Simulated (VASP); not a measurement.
The input files of a VASP run:

File POSCAR:
```
Pb
1
    3.4715900000     0.0000000000     0.0000000000
   -1.7357950000     3.0064850000     0.0000000000
    0.0000000000     0.0000000000     5.9973900000
Pb
2
Direct
  0.3333330000   0.6666670000   0.2500000000
  0.6666670000   0.3333330000   0.7500000000
```

INCAR:
```
SYSTEM = Pb
PREC = Accurate
ENCUT = 400
EDIFF = 1E-6
NELM = 100
ALGO = Normal
LREAL = .FALSE.
LASPH = .TRUE.
ISMEAR = 1
SIGMA = 0.1
GGA = PE
LMAXMIX = 4
LWAVE = .FALSE.
LCHARG = .FALSE.
ISIF = 2
```

**KPOINTS**
```
k-points along high-symmetry lines
5
Line-mode
Reciprocal
  0.000000   0.000000   0.000000 ! GAMMA
  0.500000   0.000000   0.000000 ! M

  0.500000   0.000000   0.000000 ! M
  0.333333   0.333333   0.000000 ! K

  0.333333   0.333333   0.000000 ! K
  0.000000   0.000000   0.000000 ! GAMMA

  0.000000   0.000000   0.000000 ! GAMMA
  0.000000   0.000000   0.500000 ! A

  0.000000   0.000000   0.500000 ! A
  0.500000   0.000000   0.500000 ! L

  0.500000   0.000000   0.500000 ! L
  0.333333   0.333333   0.500000 ! H

  0.333333   0.333333   0.500000 ! H
  0.000000   0.000000   0.500000 ! A

  0.500000   0.000000   0.500000 ! L
  0.500000   0.000000   0.000000 ! M

  0.333333   0.333333   0.500000 ! H
  0.333333   0.333333   0.000000 ! K
```

POTCAR, in this order: Pb_d (PBE.64 set). Program: vasp_std.

The run wrote:

standard output:
```
 POSCAR found type information on POSCAR Pb
 POSCAR found :  1 types and       2 ions
 Reading from existing POTCAR
 Reading from existing POTCAR
 LDA part: xc-table for (Slater+PW92), standard interpolation
 POSCAR, INCAR and KPOINTS ok, starting setup
 WAVECAR not read
 entering main loop
       N       E                     dE             d eps       ncg     rms          rms(c)
DAV:   1     0.262094318113E+03    0.26209E+03   -0.12875E+04  1620   0.159E+03
DAV:   2     0.954500386274E+01   -0.25255E+03   -0.24945E+03  1626   0.405E+02
DAV:   3    -0.778860567008E+01   -0.17334E+02   -0.17172E+02  2042   0.137E+02
DAV:   4    -0.825879210062E+01   -0.47019E+00   -0.46897E+00  1952   0.269E+01
DAV:   5    -0.827673247536E+01   -0.17940E-01   -0.17940E-01  2070   0.433E+00    0.103E+00
DAV:   6    -0.823760695560E+01    0.39126E-01   -0.50170E-02  2044   0.329E+00    0.572E-01
DAV:   7    -0.822385641871E+01    0.13751E-01   -0.40573E-02  2232   0.266E+00    0.163E-01
DAV:   8    -0.822382709506E+01    0.29324E-04   -0.38911E-03  1884   0.909E-01    0.322E-02
DAV:   9    -0.822385986040E+01   -0.32765E-04   -0.25872E-04  2050   0.209E-01    0.154E-02
DAV:  10    -0.822384927718E+01    0.10583E-04   -0.42348E-05  2188   0.990E-02    0.253E-03
DAV:  11    -0.822384957114E+01   -0.29396E-06   -0.24236E-06  1272   0.196E-02
   1 F= -.82238496E+01 E0= -.82236068E+01  d E =-.728254E-03
```

**OUTCAR**
```
------------------------ aborting loop because EDIFF is reached ----------------------------------------
  FORCE on cell =-STRESS in cart. coord.  units (eV):
  Direction    XX          YY          ZZ          XY          YZ          ZX
  --------------------------------------------------------------------------------------
  Total       -1.3973136     -1.3973135     -0.7742125      0.0000000      0.0000000      0.0000000
  in kB      -35.7647093    -35.7647061    -19.8162291      0.0000000      0.0000000      0.0000000
  external PRESSURE =     -30.4485482 kB  Pullay stress =       0.0000000 kB
  volume of cell :       62.60
      direct lattice vectors                 reciprocal lattice vectors
     3.471590000  0.000000000  0.000000000     0.288052449  0.166307166  0.000000000
    -1.735795000  3.006485000  0.000000000     0.000000000  0.332614332  0.000000000
     0.000000000  0.000000000  5.997390000     0.000000000  0.000000000  0.166739198
 POSITION                                       TOTAL-FORCE (eV/Angst)
 -----------------------------------------------------------------------------------
     -0.00000      2.00432      1.49935        -0.000000      0.000000      0.000000
      1.73580      1.00216      4.49804         0.000000      0.000000      0.000000
 -----------------------------------------------------------------------------------
    total drift:                               -0.000475      0.000274      0.000009
  FREE ENERGIE OF THE ION-ELECTRON SYSTEM (eV)
  ---------------------------------------------------
  free  energy   TOTEN  =        -8.2238495711 eV

  energy  without entropy=       -8.2231213173  energy(sigma->0) =       -8.22360682
```
(Selected blocks of OUTCAR.)

**Question.** The run ends quietly. Is anything wrong with it?

**Answer.** The cause: a line-mode KPOINTS file was used for a self-consistent run. The run ends without an error. Against the sound run, the energy per atom (σ→0) decreases by 0.569 eV/atom; the pressure drops by 3.53 GPa. To mend it, correct KPOINTS.
**KPOINTS**
```
Automatic mesh
0
Gamma
9 9 5
0 0 0
```
The mended run (PBE GGA, plane waves, VASP's PBE PAW potentials (set 64)) converges, and its OSZICAR ends with
```
   1 F= -.70869263E+01 E0= -.70862741E+01  d E =-.195668E-02
```

The structure comes from a computed database's Pb entry (P6_3/mmc); how it stands against other phases isn't given here. The cell was not relaxed at this level.
